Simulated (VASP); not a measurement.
# TaAlO3 (R-3) in VASP: band structure with PBE

Aim: the band structure of TaAlO3 with PBE.

All numbers are computed with VASP 6.6.1; they aren't measurements. Logs are shortened: lines on timing, memory, paths and dates and some standing lists are left out, and cuts for length are marked.

### 1 The crystal as given

Symmetry: R-3, No. 148, trigonal system. The conventional cell has a = 4.880 Å, b = 4.880 Å, c = 15.023 Å, α = 90.00°, β = 90.00°, γ = 120.00°. Ta (site symmetry 3) is surrounded by 6 O at 2.15 to 2.17 Å. Al (site symmetry 3) is surrounded by 6 O at 1.86 to 2.00 Å. O (site symmetry 1) is surrounded by 2 Al at 1.86 to 2.00 Å.

The cell was built by a generator and needn't be a form met in nature.

### 2 Band structure, PBE

Input file INCAR:

```
SYSTEM = TaAlO3
PREC     = Accurate       ! precision mode
ENCUT    = 520            ! plane-wave cutoff, eV
EDIFF    = 1E-6           ! SCF threshold, eV
ISMEAR   = 0              ! smearing method
SIGMA    = 0.1            ! smearing width, eV
LREAL    = .FALSE.        ! projectors in reciprocal space
LASPH    = .TRUE.         ! aspherical terms in the spheres
NELM     = 60             ! most SCF steps
ALGO     = Normal         ! electronic algorithm
ISIF     = 2              ! what is computed and relaxed
LWAVE    = .FALSE.        ! write WAVECAR
LCHARG   = .FALSE.        ! write CHGCAR
LMAXMIX  = 4              ! l up to which the mixer works
GGA      = PE             ! functional
NBANDS   = 43             ! bands
KPAR     = 2
```

Input file KPOINTS:

```
regular mesh
0
G
  8 8 8
  0 0 0
```

Input file POSCAR:

```
TaAlO3
1.0
    2.4399670000      1.4087160000      5.0076100000
   -2.4399670000      1.4087160000      5.0076100000
    0.0000000000     -2.8174320000      5.0076100000
Ta Al O
2 2 6
Direct
    0.6572300000      0.6572300000      0.6572300000
    0.3427700000      0.3427700000      0.3427700000
    0.8463930000      0.8463930000      0.8463930000
    0.1536070000      0.1536070000      0.1536070000
    0.9362760000      0.2233330000      0.5593570000
    0.5593570000      0.9362760000      0.2233330000
    0.2233330000      0.5593570000      0.9362760000
    0.0637240000      0.7766670000      0.4406430000
    0.4406430000      0.0637240000      0.7766670000
    0.7766670000      0.4406430000      0.0637240000
```

Input file KPOINTS_OPT:

```
path GLB1,BZGX,QFP1Z,LP
15
line-mode
reciprocal
 0.0000000000  0.0000000000  0.0000000000  G
 0.5000000000  0.0000000000  0.0000000000  L

 0.5000000000  0.0000000000  0.0000000000  L
 0.5000000000  0.2194254277 -0.2194254277  B1

 0.7805745723  0.5000000000  0.2194254277  B
 0.5000000000  0.5000000000  0.5000000000  Z

 0.5000000000  0.5000000000  0.5000000000  Z
 0.0000000000  0.0000000000  0.0000000000  G

 0.0000000000  0.0000000000  0.0000000000  G
 0.3597127138  0.0000000000 -0.3597127138  X

 0.6402872862  0.3597127138  0.0000000000  Q
 0.5000000000  0.5000000000  0.0000000000  F

 0.5000000000  0.5000000000  0.0000000000  F
 0.6402872862  0.6402872862  0.2194254277  P1

 0.6402872862  0.6402872862  0.2194254277  P1
 0.5000000000  0.5000000000  0.5000000000  Z

 0.5000000000  0.0000000000  0.0000000000  L
 0.7805745723  0.3597127138  0.3597127138  P
```

Potentials or basis: VASP PAW PBE potentials, release 64 (Ta_pv, Al, O).

Command:

```sh
cat potpaw_PBE.64/Ta_pv/POTCAR potpaw_PBE.64/Al/POTCAR potpaw_PBE.64/O/POTCAR > POTCAR
mpirun -np 2 vasp_std > vasp.out
```

OUTCAR:

```text
SYSTEM = TaAlO3
   PREC = Accurate
   ENCUT = 520
   EDIFF = 1E-6
   ISMEAR = 0
   LREAL = .FALSE.
   LASPH = .TRUE.
   NELM = 60
   ISIF = 2
   GGA = PE

 ion  position               nearest neighbor table
   1  0.657  0.657  0.657-   5 2.15   6 2.15   7 2.15   9 2.17  10 2.17   8 2.17   2 2.83   2 2.83
                             2 2.83   3 2.84
   2  0.343  0.343  0.343-   8 2.15   9 2.15  10 2.15   6 2.17   7 2.17   5 2.17   1 2.83   1 2.83
                             1 2.83   4 2.84
   3  0.846  0.846  0.846-   7 1.86   6 1.86   5 1.86   9 2.00  10 2.00   8 2.00   1 2.84   4 2.84
                             4 2.84   4 2.84
   4  0.154  0.154  0.154-  10 1.86   9 1.86   8 1.86   6 2.00   7 2.00   5 2.00   2 2.84   3 2.84
                             3 2.84   3 2.84
   5  0.936  0.223  0.559-   3 1.86   4 2.00   1 2.15   2 2.17
   6  0.559  0.936  0.223-   3 1.86   4 2.00   1 2.15   2 2.17
   7  0.223  0.559  0.936-   3 1.86   4 2.00   1 2.15   2 2.17
   8  0.064  0.777  0.441-   4 1.86   3 2.00   2 2.15   1 2.17
   9  0.441  0.064  0.777-   4 1.86   3 2.00   2 2.15   1 2.17
  10  0.777  0.441  0.064-   4 1.86   3 2.00   2 2.15   1 2.17

  LATTYP: Found a trigonal (rhomboedric) cell.
 ALAT       =     5.7457878173
 COS(alpha) =     0.6393392399

  Lattice vectors:

 A1 = (   2.4399670000,   1.4087160000,   5.0076100000)
 A2 = (  -2.4399670000,   1.4087160000,   5.0076100000)
 A3 = (   0.0000000000,  -2.8174320000,   5.0076100000)

Analysis of symmetry for initial positions (statically):
=====================================================================
 Subroutine PRICEL returns:
 Original cell was already a primitive cell.

 Routine SETGRP: Setting up the symmetry group for a
 trigonal (rhombohedral) supercell.

 Subroutine GETGRP returns: Found  6 space group operations
 (whereof  6 operations were pure point group operations)
 out of a pool of 12 trial point group operations.

The static configuration has the point symmetry S_6 .

Analysis of symmetry for dynamics (positions and initial velocities):
=====================================================================
 Subroutine PRICEL returns:
 Original cell was already a primitive cell.

 Routine SETGRP: Setting up the symmetry group for a
 trigonal (rhombohedral) supercell.

 Subroutine GETGRP returns: Found  6 space group operations
 (whereof  6 operations were pure point group operations)
 out of a pool of 12 trial point group operations.

The dynamic configuration has the point symmetry S_6 .

 Subroutine INISYM returns: Found  6 space group operations
 (whereof  6 operations are pure point group operations),
 and found     1 'primitive' translations

----------------------------------------------------------------------------------------

                                     Primitive cell

  volume of cell :     103.2736

  direct lattice vectors                    reciprocal lattice vectors
     2.439967000  1.408716000  5.007610000     0.204920804  0.118311048  0.066565354
    -2.439967000  1.408716000  5.007610000    -0.204920804  0.118311048  0.066565354
     0.000000000 -2.817432000  5.007610000     0.000000000 -0.236622097  0.066565354

  length of vectors
     5.745787817  5.745787817  5.745788108     0.245806807  0.245806807  0.245806759

  position of ions in fractional coordinates (direct lattice)
     0.657230000  0.657230000  0.657230000
     0.342770000  0.342770000  0.342770000
     0.846393000  0.846393000  0.846393000
     0.153607000  0.153607000  0.153607000
     0.936276000  0.223333000  0.559357000
     0.559357000  0.936276000  0.223333000
     0.223333000  0.559357000  0.936276000
     0.063724000  0.776667000  0.440643000
     0.440643000  0.063724000  0.776667000
     0.776667000  0.440643000  0.063724000

  ion indices of the primitive-cell ions
   primitive index   ion index
                 1           1
                 2           2
                 3           3
                 4           4
                 5           5
                 6           6
                 7           7
                 8           8
                 9           9
                10          10

----------------------------------------------------------------------------------------

 KPOINTS: regular mesh

Automatic generation of k-mesh.
 Grid dimensions read from file:
 generate k-points for:    8    8    8

 Generating k-lattice:

  Cartesian coordinates                     Fractional coordinates (reciprocal lattice)
     0.025615101  0.014788881  0.008320669     0.125000000 -0.000000000 -0.000000000
    -0.025615101  0.014788881  0.008320669    -0.000000000  0.125000000 -0.000000000
     0.000000000 -0.029577762  0.008320669    -0.000000000 -0.000000000  0.125000000

  Length of vectors
     0.030725851  0.030725851  0.030725845

  Shift w.r.t. Gamma in fractional coordinates (k-lattice)
     0.000000000  0.000000000  0.000000000

 Subroutine IBZKPT returns following result:
 ===========================================

 Found     90 irreducible k-points:

 Following reciprocal coordinates:
            Coordinates               Weight
  0.000000  0.000000  0.000000      1.000000
  0.125000 -0.000000 -0.000000      6.000000
  0.250000 -0.000000 -0.000000      6.000000
  0.375000 -0.000000  0.000000      6.000000
  0.500000 -0.000000 -0.000000      3.000000
  0.125000  0.125000  0.000000      6.000000
[... 16 lines left out ...]
 -0.375000  0.250000 -0.000000      6.000000
  0.375000 -0.000000 -0.250000      6.000000
 [... further k-points ...]
   k-points           NKPTS =     90   k-points in BZ     NKDIM =     90   number of bands    NBANDS=     43
   number of dos      NEDOS =    301   number of ions     NIONS =     10
   total plane-waves  NPLWV = 110592
   dimension x,y,z NGX =    48 NGY =   48 NGZ =   48
   dimension x,y,z NGXF=    96 NGYF=   96 NGZF=   96
   ions per type =               2   2   6
   NGX,Y,Z   is equivalent  to a cutoff of  13.89, 13.89, 13.89 a.u.
   NGXF,Y,Z  is equivalent  to a cutoff of  27.78, 27.78, 27.78 a.u.
 SYSTEM =  TaAlO3
   PREC   = accura    normal or accurate (medium, high low for compatibility)
   ISTART =      0    job   : 0-new  1-cont  2-samecut
   ICHARG =      2    charge: 1-file 2-atom 10-const
   ISPIN  =      1    spin polarized calculation?
   LNONCOLLINEAR =      F non collinear calculations
   LSORBIT =      F    spin-orbit coupling
   LASPH  =      T    aspherical Exc in radial PAW
   ENCUT  =  520.0 eV  38.22 Ry    6.18 a.u.  10.68 10.68 10.68*2*pi/ulx,y,z
   NELM   =     60;   NELMIN=  2; NELMDL= -5     # of ELM steps
   EDIFF  = 0.1E-05   stopping-criterion for ELM
   LREAL  =      F    real-space projection
   EDIFFG = 0.1E-04   stopping-criterion for IOM
   NSW    =      0    number of steps for IOM
   IBRION =     -1    ionic relax: 0-MD 1-quasi-New 2-CG
   NFREE  =      0    steps in history (QN), initial steepest desc. (CG)
   ISIF   =      2    stress and relaxation
   ISYM   =      2    0-nonsym 1-usesym 2-fastsym
   POTIM  = 0.5000    time-step for ionic-motion
   TEBEG  =    0.0;   TEEND  =   0.0 temperature during run
   PSTRESS=    0.0 pullay stress
   NELECT =      64.0000    total number of electrons
   NUPDOWN=      -1.0000    fix difference up-down
   EMIN   =  10.00;   EMAX   =-10.00  energy-range for DOS
   EFERMI =   0.00;   METHOD = LEGACY
   ISMEAR =     0;   SIGMA  =   0.10  broadening in eV -4-tet -1-fermi 0-gaus
   EFERMI_NEDOS =   21; number of points for ismear=-14 and -15
   IALGO  =     38    algorithm
   IMIX   =      4    mixing-type and parameters
     AMIX     =   0.40;   BMIX     =  1.00
     AMIX_MAG =   1.60;   BMIX_MAG =  1.00
  volume/ion in A,a.u.               =      10.33        69.69
  Fermi-wavevector in a.u.,A,eV,Ry     =   1.395742  2.637570 26.505447  1.948095
  Thomas-Fermi vector in A             =   2.519164
   LORBIT       =      0    0 simple, 1 ext, 2 COOP (PROOUT), +10 PAW based schemes
   GGA     = PE    functional components
   LHFCALC =     F    Hartree Fock is set to
   AEXX    =    0.0000 exact exchange contribution
   IVDW    =     0    specifies the selected vdW correction
   LEPSILON=     F    determine dielectric tensor
   LRPA    =     F    only Hartree local field effects (RPA)
 non-spin polarized calculation
 Gauss-broadening in eV      SIGMA  =   0.10
  energy-cutoff  :      520.00
  volume of cell :      103.27
 maximum number of plane-waves:      2796
 NGX is ok and might be reduce to    48
   NGX = 21   NGY = 21   NGZ = 21

 number of electron      63.9999995 magnetization

 Free energy of the ion-electron system (eV)
  ---------------------------------------------------
  ext. energy  EPLUGINS =         0.00000000
  ---------------------------------------------------
  free energy    TOTEN  =       -85.55622488 eV

  energy without entropy =      -85.53212275  energy(sigma->0) =      -85.54417381

 E-fermi :   7.3949     XC(G=0): -11.7284

 val. band max:        7.3937549783   @ k =   0.5000   0.3750   0.0000
 cond. band min:       7.4074671218   @ k =  -0.2500  -0.3750   0.1250
 fundamental gap:      0.0137121435
 Fermi energy:         7.3949391959

 k-point     1 :       0.0000    0.0000    0.0000
  band No.  band energies     occupation
      1     -28.2535      2.00000
      2     -28.2535      2.00000
      3     -28.1383      2.00000
      4     -27.9124      2.00000
      5     -27.6356      2.00000
      6     -27.6356      2.00000
[... 35 lines left out ...]
     42      13.6679      0.00000
     43      15.3794      0.00000

 k-point     2 :       0.1250   -0.0000   -0.0000
  band No.  band energies     occupation
      1     -28.2628      2.00000
      2     -28.2415      2.00000
      3     -28.1265      2.00000
      4     -27.9220      2.00000
      5     -27.6517      2.00000
      6     -27.6256      2.00000
[... 1004 lines left out ...]
 k-point    24 :       0.3750   -0.0000   -0.2500
  band No.  band energies     occupation
      1     -28.3365      2.00000
      2     -28.0885      2.00000
      3     -28.0387      2.00000
      4     -27.9609      2.00000
      5     -27.8667      2.00000
      6     -27.5474      2.00000
[... 35 lines left out ...]
     42      13.4888      0.00000
     43      13.6628      0.00000

 [... further k-points ...]

------------------------ aborting loop because EDIFF is reached ----------------------------------------

  FORCE on cell =-STRESS in cart. coord.  units (eV):
  Direction    XX          YY          ZZ          XY          YZ          ZX
  --------------------------------------------------------------------------------------
  -------------------------------------------------------------------------------------
  Total        0.0030844      0.0030844     -0.0051815      0.0000002      0.0000000     -0.0000000
  in kB        0.0478512      0.0478512     -0.0803846      0.0000033      0.0000000     -0.0000000
  external PRESSURE =       0.0051059 kB  Pullay stress =       0.0000000 kB

 VOLUME and BASIS-vectors are now :
 -----------------------------------------------------------------------------
  energy-cutoff  :      520.00
  volume of cell :      103.27
      direct lattice vectors                 reciprocal lattice vectors
     2.439967000  1.408716000  5.007610000     0.204920804  0.118311048  0.066565354
    -2.439967000  1.408716000  5.007610000    -0.204920804  0.118311048  0.066565354
     0.000000000 -2.817432000  5.007610000     0.000000000 -0.236622097  0.066565354

 POSITION                                       TOTAL-FORCE (eV/Angst)
 -----------------------------------------------------------------------------------
      0.00000      0.00000      9.87345        -0.000000     -0.000000      0.003940
      0.00000      0.00000      5.14938        -0.000000     -0.000000     -0.003940
      0.00000      0.00000     12.71522        -0.000000     -0.000000      0.000647
      0.00000      0.00000      2.30761        -0.000000     -0.000000     -0.000647
      1.73956      0.05761      8.60791        -0.000935     -0.000074     -0.000104
     -0.91967      1.47770      8.60791         0.000531     -0.000773     -0.000104
     -0.81989     -1.53531      8.60791         0.000404      0.000846     -0.000104
     -1.73956     -0.05761      6.41492         0.000935      0.000074      0.000104
      0.91967     -1.47770      6.41492        -0.000531      0.000773      0.000104
      0.81989      1.53531      6.41492        -0.000404     -0.000846      0.000104
 -----------------------------------------------------------------------------------
    total drift:                               -0.000000     -0.000000      0.000000

  FREE ENERGIE OF THE ION-ELECTRON SYSTEM (eV)
  ---------------------------------------------------
  free  energy   TOTEN  =       -85.5562248813 eV

  energy  without entropy=      -85.5321227466  energy(sigma->0) =      -85.54417381
```

Wall time 9.4 min (2 MPI ranks of Intel Xeon Platinum 8488C (Sapphire Rapids), shared host); peak memory 0.68 GiB.

What came out:

* Free energy: -85.5562 eV
* Pressure: 0.0 GPa
* Largest force: 0.004 eV/Å
* Band gap along the path: none (metal or under the smearing width)

Forces in eV/Å, atoms in the order of the input:
```
Ta   0.000  0.000  0.004
Ta   0.000  0.000 -0.004
Al   0.000  0.000  0.001
Al   0.000  0.000 -0.001
O   -0.001  0.000  0.000
O    0.001 -0.001  0.000
O    0.000  0.001  0.000
O    0.001  0.000  0.000
O   -0.001  0.001  0.000
O    0.000 -0.001  0.000
```

Levels at the corners of the path, in eV from the Fermi level:
| point | band 30 | band 31 | band 32 | band 33 | band 34 | band 35 |
| --- | --- | --- | --- | --- | --- | --- |
| Γ | -3.66 | -0.39 | 0.81 | 0.81 | 1.28 | 1.28 |
| L | -3.81 | -1.05 | -0.29 | 0.06 | 2.50 | 2.67 |
| L | -3.81 | -1.05 | -0.29 | 0.06 | 2.50 | 2.67 |
| B1 | -3.97 | -0.71 | -0.49 | -0.25 | 2.70 | 2.80 |
| B | -3.97 | -0.71 | -0.49 | -0.25 | 2.70 | 2.80 |
| Z | -3.94 | 0.41 | 0.89 | 0.89 | 1.60 | 1.60 |
| Z | -3.94 | 0.41 | 0.89 | 0.89 | 1.60 | 1.60 |
| Γ | -3.66 | -0.39 | 0.81 | 0.81 | 1.28 | 1.28 |
| Γ | -3.66 | -0.39 | 0.81 | 0.81 | 1.28 | 1.28 |
| X | -3.94 | -0.77 | -0.56 | -0.34 | 2.70 | 2.88 |
| Q | -3.94 | -0.77 | -0.56 | -0.34 | 2.70 | 2.88 |
| F | -3.99 | -0.84 | -0.39 | 0.20 | 2.58 | 2.66 |
| F | -3.99 | -0.84 | -0.39 | 0.20 | 2.58 | 2.66 |
| P1 | -3.95 | -0.76 | -0.20 | 0.17 | 2.51 | 2.64 |
| P1 | -3.95 | -0.76 | -0.20 | 0.17 | 2.51 | 2.64 |
| Z | -3.94 | 0.41 | 0.89 | 0.89 | 1.60 | 1.60 |
| L | -3.81 | -1.05 | -0.29 | 0.06 | 2.50 | 2.67 |
| P | -3.95 | -0.76 | -0.20 | 0.17 | 2.51 | 2.64 |

Caveat: spin-orbit coupling is left out, which moves the levels of the heavy elements.
